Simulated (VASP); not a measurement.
Computed with PBE GGA, VASP's PBE PAW potentials (set 64) (plane waves; VASP).

Input for VASP

### INCAR
```
! general
SYSTEM =InSe
PREC   =Accurate
ENCUT  =300   ! plane-wave cut-off (eV)
LREAL  =.FALSE.
LASPH  =.TRUE.

! electronic loop
EDIFF  =1E-6   ! SCF stop (eV)
NELM   =100   ! most electronic steps
ALGO   =Normal
LMAXMIX=4

! smearing
ISMEAR =-1   ! Fermi-Dirac
SIGMA  =0.05   ! width (eV)

! functional
GGA    =PE

! ions
ISIF   =2

! output
LWAVE  =.FALSE.
LCHARG =.FALSE.
```

### POSCAR
```
InSe
1
    4.0134380000     0.0000000000     0.0000000000
   -2.0067190000     3.4757390000     0.0000000000
    0.0000000000     0.0000000000    17.3064410000
In Se
4 4
Direct
  0.3333330000   0.6666670000   0.3303000000
  0.6666670000   0.3333330000   0.6697000000
  0.6666670000   0.3333330000   0.8303000000
  0.3333330000   0.6666670000   0.1697000000
  0.3333330000   0.6666670000   0.5973200000
  0.6666670000   0.3333330000   0.4026800000
  0.6666670000   0.3333330000   0.0973200000
  0.3333330000   0.6666670000   0.9026800000
```

### KPOINTS
```
K-points
0
gamma
  5 5 1
```

POTCAR, in this order: In_d Se (PBE.64 set). Program: vasp_std.

The run wrote:

**OSZICAR**
```
       N       E                     dE             d eps       ncg     rms          rms(c)
DAV:   1     0.632236335627E+03    0.63224E+03   -0.25863E+04   458   0.128E+03
DAV:   2     0.544616361333E+02   -0.57777E+03   -0.56363E+03   476   0.376E+02
DAV:   3    -0.251630049712E+02   -0.79625E+02   -0.77295E+02   556   0.165E+02
DAV:   4    -0.290398819867E+02   -0.38769E+01   -0.38595E+01   532   0.378E+01
DAV:   5    -0.291772453835E+02   -0.13736E+00   -0.13731E+00   631   0.634E+00    0.985E+00
DAV:   6    -0.282843581753E+02    0.89289E+00   -0.18077E+00   591   0.164E+01    0.597E+00
DAV:   7    -0.282628258088E+02    0.21532E-01   -0.11146E+00   655   0.578E+00    0.137E+00
DAV:   8    -0.282518768729E+02    0.10949E-01   -0.11817E-01   652   0.328E+00    0.975E-01
DAV:   9    -0.282545441777E+02   -0.26673E-02   -0.18674E-02   514   0.541E-01    0.363E-01
DAV:  10    -0.282550831291E+02   -0.53895E-03   -0.14450E-03   700   0.363E-01    0.184E-01
DAV:  11    -0.282554812280E+02   -0.39810E-03   -0.84946E-04   564   0.175E-01    0.533E-02
DAV:  12    -0.282554710346E+02    0.10193E-04   -0.70374E-05   668   0.466E-02    0.393E-02
DAV:  13    -0.282554865160E+02   -0.15481E-04   -0.41886E-05   604   0.331E-02    0.120E-02
DAV:  14    -0.282554854619E+02    0.10541E-05   -0.73460E-06   508   0.246E-02    0.875E-03
DAV:  15    -0.282554856112E+02   -0.14930E-06   -0.81926E-07   324   0.508E-03
   1 F= -.28255486E+02 E0= -.28255396E+02  d E =-.178307E-03
```

**OUTCAR**
```
------------------------ aborting loop because EDIFF is reached ----------------------------------------
  FORCE on cell =-STRESS in cart. coord.  units (eV):
  Direction    XX          YY          ZZ          XY          YZ          ZX
  --------------------------------------------------------------------------------------
  Total        4.0153074      4.0153068      3.6277106      0.0000000      0.0000000     -0.0000000
  in kB       26.6475876     26.6475835     24.0753015      0.0000000      0.0000000     -0.0000000
  external PRESSURE =      25.7901575 kB  Pullay stress =       0.0000000 kB
  volume of cell :      241.42
      direct lattice vectors                 reciprocal lattice vectors
     4.013438000  0.000000000  0.000000000     0.249162937  0.143854300  0.000000000
    -2.006719000  3.475739000  0.000000000     0.000000000  0.287708600  0.000000000
     0.000000000  0.000000000 17.306441000     0.000000000  0.000000000  0.057781955
 POSITION                                       TOTAL-FORCE (eV/Angst)
 -----------------------------------------------------------------------------------
     -0.00000      2.31716      5.71632        -0.000000      0.000000     -0.211503
      2.00672      1.15858     11.59012         0.000000     -0.000000      0.211503
      2.00672      1.15858     14.36954         0.000000     -0.000000     -0.211503
     -0.00000      2.31716      2.93690        -0.000000      0.000000      0.211503
     -0.00000      2.31716     10.33748        -0.000000     -0.000000     -0.369506
      2.00672      1.15858      6.96896         0.000000      0.000000      0.369506
      2.00672      1.15858      1.68426        -0.000000      0.000000     -0.369506
     -0.00000      2.31716     15.62218         0.000000     -0.000000      0.369506
 -----------------------------------------------------------------------------------
    total drift:                               -0.000751      0.000175      0.000014
  FREE ENERGIE OF THE ION-ELECTRON SYSTEM (eV)
  ---------------------------------------------------
  free  energy   TOTEN  =       -28.2554856112 eV

  energy  without entropy=      -28.2553073046  energy(sigma->0) =      -28.25539646
```
(Selected blocks of OUTCAR.)

File OUTCAR:
```
 val. band max:        3.7047623925   @ k =   0.0000   0.0000   0.0000

 cond. band min:       4.2767778769   @ k =   0.0000   0.0000   0.0000


 Fermi energy:         3.9911543575

 k-point     1 :       0.0000    0.0000    0.0000
  band No.  band energies     occupation
      1     -10.9931      2.00000
      2     -10.9930      2.00000
      3     -10.7996      2.00000
      4     -10.7996      2.00000
      5     -10.7995      2.00000
      6     -10.7995      2.00000
      7     -10.7138      2.00000
      8     -10.7138      2.00000
      9     -10.7137      2.00000
     10     -10.7137      2.00000
     11     -10.7006      2.00000
     12     -10.7006      2.00000
     13     -10.7004      2.00000
     14     -10.7004      2.00000
     15     -10.5186      2.00000
     16     -10.5160      2.00000
     17     -10.5160      2.00000
     18     -10.5160      2.00000
     19     -10.5160      2.00000
     20     -10.5137      2.00000
     21      -9.6749      2.00000
     22      -9.5272      2.00000
     23      -9.5143      2.00000
     24      -9.3609      2.00000
     25      -2.4309      2.00000
     26      -2.1903      2.00000
     27      -0.3148      2.00000
     28       0.3590      2.00000
     29       2.4426      2.00000
     30       2.4426      2.00000
     31       2.4430      2.00000
     32       2.5210      2.00000
     33       2.5210      2.00000
     34       2.5484      2.00000
     35       2.5484      2.00000
     36       2.6295      2.00000
     37       2.6295      2.00000
     38       3.7048      1.99351
     39       4.2768      0.00659
     40       5.2951      0.00000
     41       5.8726      0.00000
     42       5.8950      0.00000
     43       8.0454      0.00000
     44       8.0491      0.00000
     45       8.1334      0.00000

 k-point     2 :       0.2000   -0.0000    0.0000
  band No.  band energies     occupation
      1     -11.0106      2.00000
      2     -11.0086      2.00000
      3     -10.9031      2.00000
...
```

At this cut-off the stress carries a Pulay error, which pulls relaxed volumes low. Unless said otherwise, spin-orbit coupling is left out, though it shifts the bands of the heavy elements here.

The structure is a computed database's layered hexagonal InSe (P6_3/mmc) with its cell scaled, and was not relaxed at this level. The pressure, forces and gap are those of this scaled cell, not of equilibrium InSe.
